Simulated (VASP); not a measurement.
Given:

```yaml
crystal:
  lattice:
    - [2.83983, 0.00000, 0.00000]
    - [0.00000, 2.83983, 0.00000]
    - [0.00000, 0.00000, 2.83983]
  atoms:
    - { symbol: Al, position: [0.50000, 0.50000, 0.50000] }
    - { symbol: Fe, position: [0.00000, 0.00000, 0.00000] }
```

Method: PBEsol GGA, VASP's PBE PAW potentials (set 64) (plane waves; VASP). Settings: 480 eV cut-off, 16×16×16 Γ-centred mesh, first-order Methfessel-Paxton smearing of 0.10 eV, potentials Al Fe.

Stress in GPa, positive for a compressed cell; the cube axes lie along x, y and z, and the ions stay on their sites.

```json
[
 {"strain": "none", "σxx": "0.20", "σyy": "0.20", "σzz": "0.20"},
 {"strain": "εzz = +0.5 %", "σxx": "-0.53", "σyy": "-0.53", "σzz": "-1.22"},
 {"strain": "εzz = -0.5 %", "σxx": "0.98", "σyy": "0.98", "σzz": "1.70"},
 {"strain": "εzz = +1.0 %", "σxx": "-1.24", "σyy": "-1.24", "σzz": "-2.59"},
 {"strain": "εzz = -1.0 %", "σxx": "1.75", "σyy": "1.75", "σzz": "3.23"},
 {"strain": "εzz = +1.5 %", "σxx": "-1.94", "σyy": "-1.94", "σzz": "-3.91"},
 {"strain": "εzz = -1.5 %", "σxx": "2.52", "σyy": "2.52", "σzz": "4.80"},
 {"strain": "εzz = +2.0 %", "σxx": "-2.61", "σyy": "-2.61", "σzz": "-5.19"},
 {"strain": "εzz = -2.0 %", "σxx": "3.33", "σyy": "3.33", "σzz": "6.44"}
]
```

Question: Fit C11 and C12 to these rows, and predict the stress for εzz = -2.5 %.

Answer: Least squares on Δσ_i = −C11 ε_i − C12 (ε_j + ε_k) over all components shown gives C11 = 291 GPa and C12 = 149 GPa, and so σxx, σyy, σzz = 3.92, 3.92, 7.47 GPa. The run gave 4.16, 4.16, 8.15 GPa; the difference holds the non-linear terms and numerical noise.

Left out are shears, moved atoms, failed runs and, from the fit, strains over 2.5 %.

The compound is FeAl in the CsCl type structure. The run is not spin-polarised, so no magnetic state was tried. The electron count is odd and the run is not spin-polarised, which forces a metal.
